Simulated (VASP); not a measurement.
OSZICAR of a VASP run on Al₃₁O₄₇:

OSZICAR:
```
...
RMM:   3    -0.575289157443E+03    0.50350E-03   -0.16013E-03   916   0.958E-02    0.131E-01
RMM:   4    -0.575289301119E+03   -0.14368E-03   -0.46305E-04   915   0.473E-02    0.838E-02
RMM:   5    -0.575289265020E+03    0.36099E-04   -0.16955E-04   879   0.288E-02    0.430E-02
RMM:   6    -0.575289240324E+03    0.24696E-04   -0.12547E-04   846   0.207E-02    0.526E-02
RMM:   7    -0.575289241311E+03   -0.98651E-06   -0.43192E-05   703   0.127E-02
   3 F= -.57528924E+03 E0= -.57527794E+03  d E =-.851328E+00  mag=     3.0000
       N       E                     dE             d eps       ncg     rms          rms(c)
DAV:   1    -0.575396253859E+03   -0.10701E+00   -0.82327E+01   936   0.218E+01    0.197E+00
RMM:   2    -0.575536976866E+03   -0.14072E+00   -0.17492E+00   916   0.302E+00    0.354E+00
RMM:   3    -0.575531619627E+03    0.53572E-02   -0.15908E-01   916   0.948E-01    0.152E+00
RMM:   4    -0.575528745945E+03    0.28737E-02   -0.33529E-02   916   0.425E-01    0.718E-01
RMM:   5    -0.575522426920E+03    0.63190E-02   -0.16548E-02   916   0.258E-01    0.844E-01
RMM:   6    -0.575519771177E+03    0.26557E-02   -0.11092E-02   918   0.212E-01    0.739E-01
RMM:   7    -0.575519281438E+03    0.48974E-03   -0.47053E-03   916   0.157E-01    0.254E-01
RMM:   8    -0.575519619436E+03   -0.33800E-03   -0.15554E-03   916   0.783E-02    0.305E-01
RMM:   9    -0.575519521824E+03    0.97612E-04   -0.69220E-04   919   0.522E-02    0.258E-01
RMM:  10    -0.575519483342E+03    0.38483E-04   -0.27856E-04   898   0.448E-02    0.126E-01
RMM:  11    -0.575519511073E+03   -0.27732E-04   -0.83909E-05   775   0.231E-02    0.666E-02
RMM:  12    -0.575519505097E+03    0.59763E-05   -0.28356E-05   606   0.120E-02
   4 F= -.57551951E+03 E0= -.57550776E+03  d E =-.230264E+00  mag=     3.0000
       N       E                     dE             d eps       ncg     rms          rms(c)
DAV:   1    -0.575519517287E+03   -0.62134E-05   -0.43336E-03   972   0.159E-01    0.216E-02
RMM:   2    -0.575519527049E+03   -0.97626E-05   -0.10892E-04   898   0.232E-02    0.520E-02
RMM:   3    -0.575519521632E+03    0.54171E-05   -0.14196E-05   553   0.894E-03    0.126E-02
RMM:   4    -0.575519523121E+03   -0.14889E-05   -0.41484E-06   536   0.436E-03
   5 F= -.57551952E+03 E0= -.57550777E+03  d E =-.230282E+00  mag=     3.0000
       N       E                     dE             d eps       ncg     rms          rms(c)
DAV:   1    -0.575543838462E+03   -0.24317E-01   -0.22129E+01   926   0.116E+01    0.122E+00
RMM:   2    -0.575585915535E+03   -0.42077E-01   -0.52717E-01   916   0.167E+00    0.193E+00
RMM:   3    -0.575584309209E+03    0.16063E-02   -0.47850E-02   916   0.518E-01    0.636E-01
RMM:   4    -0.575584112132E+03    0.19708E-03   -0.11558E-02   916   0.220E-01    0.853E-01
RMM:   5    -0.575582199030E+03    0.19131E-02   -0.36552E-03   916   0.144E-01    0.343E-01
RMM:   6    -0.575582755601E+03   -0.55657E-03   -0.46470E-03   920   0.129E-01    0.797E-01
RMM:   7    -0.575580906662E+03    0.18489E-02   -0.30891E-03   920   0.130E-01    0.323E-01
RMM:   8    -0.575581293441E+03   -0.38678E-03   -0.96108E-04   917   0.799E-02    0.260E-01
RMM:   9    -0.575581166120E+03    0.12732E-03   -0.19130E-04   878   0.369E-02    0.406E-02
RMM:  10    -0.575581229263E+03   -0.63143E-04   -0.80725E-05   791   0.179E-02    0.557E-02
RMM:  11    -0.575581228034E+03    0.12281E-05   -0.31648E-05   632   0.125E-02
   6 F= -.57558123E+03 E0= -.57556926E+03  d E =-.617049E-01  mag=     3.0000
       N       E                     dE             d eps       ncg     rms          rms(c)
DAV:   1    -0.575581368108E+03   -0.13885E-03   -0.19427E-01  1064   0.108E+00    0.127E-01
RMM:   2    -0.575581774318E+03   -0.40621E-03   -0.48091E-03   916   0.158E-01    0.257E-01
RMM:   3    -0.575581703073E+03    0.71245E-04   -0.51046E-04   916   0.525E-02    0.692E-02
RMM:   4    -0.575581723901E+03   -0.20828E-04   -0.11761E-04   864   0.233E-02    0.639E-02
RMM:   5    -0.575581715897E+03    0.80040E-05   -0.36487E-05   652   0.137E-02
   7 F= -.57558172E+03 E0= -.57556979E+03  d E =-.621928E-01  mag=     3.0000
       N       E                     dE             d eps       ncg     rms          rms(c)
DAV:   1    -0.575584427684E+03   -0.27038E-02   -0.10234E+01   916   0.789E+00    0.896E-01
RMM:   2    -0.575603522665E+03   -0.19095E-01   -0.24383E-01   916   0.114E+00    0.164E+00
RMM:   3    -0.575601664951E+03    0.18577E-02   -0.24777E-02   916   0.372E-01    0.543E-01
RMM:   4    -0.575601708121E+03   -0.43170E-04   -0.58204E-03   916   0.165E-01    0.346E-01
RMM:   5    -0.575601093444E+03    0.61468E-03   -0.19234E-03   916   0.938E-02    0.176E-01
RMM:   6    -0.575600647130E+03    0.44631E-03   -0.13908E-03   916   0.740E-02    0.212E-01
RMM:   7    -0.575600601250E+03    0.45880E-04   -0.95196E-04   920   0.609E-02    0.229E-01
RMM:   8    -0.575600472660E+03    0.12859E-03   -0.29184E-04   893   0.418E-02    0.643E-02
RMM:   9    -0.575600546566E+03   -0.73906E-04   -0.10231E-04   813   0.219E-02    0.101E-01
RMM:  10    -0.575600521927E+03    0.24639E-04   -0.38788E-05   675   0.145E-02    0.681E-02
RMM:  11    -0.575600523412E+03   -0.14853E-05   -0.21640E-05   580   0.132E-02
   8 F= -.57560052E+03 E0= -.57558897E+03  d E =-.188075E-01  mag=     3.0000
       N       E                     dE             d eps       ncg     rms          rms(c)
DAV:   1    -0.575600526648E+03   -0.47210E-05   -0.42776E-03   995   0.161E-01    0.277E-02
RMM:   2    -0.575600539731E+03   -0.13083E-04   -0.13294E-04   916   0.254E-02    0.713E-02
RMM:   3    -0.575600530350E+03    0.93808E-05   -0.21607E-05   571   0.107E-02    0.149E-02
RMM:   4    -0.575600533212E+03   -0.28612E-05   -0.57951E-06   541   0.527E-03
   9 F= -.57560053E+03 E0= -.57558900E+03  d E =-.188173E-01  mag=     3.0000
       N       E                     dE             d eps       ncg     rms          rms(c)
DAV:   1    -0.575602148741E+03   -0.16184E-02   -0.23975E+00   924   0.381E+00    0.375E-01
RMM:   2    -0.575607462458E+03   -0.53137E-02   -0.54705E-02   916   0.538E-01    0.996E-01
RMM:   3    -0.575605879612E+03    0.15828E-02   -0.56454E-03   916   0.179E-01    0.197E-01
RMM:   4    -0.575606460063E+03   -0.58045E-03   -0.11391E-03   916   0.807E-02    0.152E-01
RMM:   5    -0.575606321219E+03    0.13884E-03   -0.35202E-04   916   0.437E-02    0.103E-01
RMM:   6    -0.575606237769E+03    0.83450E-04   -0.31810E-04   916   0.362E-02    0.738E-02
RMM:   7    -0.575606271823E+03   -0.34055E-04   -0.14058E-04   879   0.241E-02    0.149E-01
RMM:   8    -0.575606201023E+03    0.70800E-04   -0.61449E-05   760   0.201E-02    0.467E-02
RMM:   9    -0.575606235619E+03   -0.34596E-04   -0.25673E-05   598   0.137E-02    0.323E-02
RMM:  10    -0.575606232912E+03    0.27072E-05   -0.72307E-06   545   0.603E-03
  10 F= -.57560623E+03 E0= -.57559505E+03  d E =-.569970E-02  mag=     3.0000
       N       E                     dE             d eps       ncg     rms          rms(c)
DAV:   1    -0.575606235817E+03   -0.19764E-06   -0.40965E-02  1072   0.498E-01    0.469E-02
RMM:   2    -0.575606330976E+03   -0.95159E-04   -0.93277E-04   916   0.704E-02    0.128E-01
RMM:   3    -0.575606303287E+03    0.27689E-04   -0.93194E-05   875   0.232E-02    0.243E-02
RMM:   4    -0.575606312706E+03   -0.94192E-05   -0.20060E-05   565   0.103E-02
  11 F= -.57560631E+03 E0= -.57559518E+03  d E =-.577949E-02  mag=     3.0000
       N       E                     dE             d eps       ncg     rms          rms(c)
DAV:   1    -0.575606766336E+03   -0.46305E-03   -0.99724E-01   924   0.246E+00    0.263E-01
RMM:   2    -0.575608995905E+03   -0.22296E-02   -0.22868E-02   916   0.347E-01    0.691E-01
RMM:   3    -0.575608204452E+03    0.79145E-03   -0.24797E-03   916   0.118E-01    0.135E-01
RMM:   4    -0.575608500637E+03   -0.29619E-03   -0.53087E-04   917   0.545E-02    0.109E-01
RMM:   5    -0.575608439191E+03    0.61446E-04   -0.16366E-04   903   0.291E-02    0.640E-02
RMM:   6    -0.575608406254E+03    0.32937E-04   -0.10779E-04   864   0.213E-02    0.383E-02
RMM:   7    -0.575608412029E+03   -0.57751E-05   -0.56069E-05   806   0.148E-02
  12 F= -.57560841E+03 E0= -.57559718E+03  d E =-.209932E-02  mag=     3.0000
       N       E                     dE             d eps       ncg     rms          rms(c)
DAV:   1    -0.575608398303E+03    0.79505E-05   -0.11706E-02  1064   0.265E-01    0.598E-02
RMM:   2    -0.575608468625E+03   -0.70322E-04   -0.42556E-04   916   0.440E-02    0.208E-01
RMM:   3    -0.575608380882E+03    0.87743E-04   -0.10951E-04   852   0.236E-02    0.279E-02
RMM:   4    -0.575608420186E+03   -0.39304E-04   -0.27978E-05   605   0.124E-02    0.335E-02
RMM:   5    -0.575608423226E+03   -0.30396E-05   -0.53302E-06   541   0.691E-03
  13 F= -.57560842E+03 E0= -.57559737E+03  d E =-.211052E-02  mag=     3.0000
       N       E                     dE             d eps       ncg     rms          rms(c)
DAV:   1    -0.575608552901E+03   -0.13271E-03   -0.42928E-01   926   0.163E+00    0.149E-01
RMM:   2    -0.575609370593E+03   -0.81769E-03   -0.93395E-03   916   0.226E-01    0.277E-01
RMM:   3    -0.575609310801E+03    0.59793E-04   -0.88138E-04   916   0.710E-02    0.125E-01
RMM:   4    -0.575609325652E+03   -0.14851E-04   -0.20840E-04   913   0.335E-02    0.434E-02
RMM:   5    -0.575609300960E+03    0.24692E-04   -0.77330E-05   840   0.181E-02    0.640E-02
RMM:   6    -0.575609323562E+03   -0.22602E-04   -0.71414E-05   818   0.169E-02    0.149E-01
RMM:   7    -0.575609260786E+03    0.62776E-04   -0.54900E-05   726   0.199E-02    0.450E-02
RMM:   8    -0.575609284435E+03   -0.23649E-04   -0.17454E-05   569   0.123E-02    0.824E-03
RMM:   9    -0.575609285296E+03   -0.86139E-06   -0.35276E-06   520   0.363E-03
  14 F= -.57560929E+03 E0= -.57559835E+03  d E =-.862070E-03  mag=     3.0000
```

Which electronic solver shows in the log?

Each ionic step opens with blocked Davidson (DAV) and goes on with RMM-DIIS (RMM). The INCAR had ALGO = Fast.

How was spin treated?

Collinear spin (ISPIN = 2): the summary line carries one mag value, 3.00 μB in the cell.

Can the final energy be trusted as converged?

The run converged. It stopped with EDIFF = 1E-5, NELM = 100, NSW = 60 and EDIFFG = -0.03 after 14 ionic steps (PBE GGA, plane waves, VASP's PBE PAW potentials (set 64)).  The supercell is sampled at Γ alone, which is coarse: total energies, pressure and levels can be off, energies of defects by several tenths of an eV.

The cell is a supercell with a defect, built from Al2O3 (corundum): vac_Al-vac_O. The total moment is imposed (NUPDOWN), so this need not be the lowest spin state.
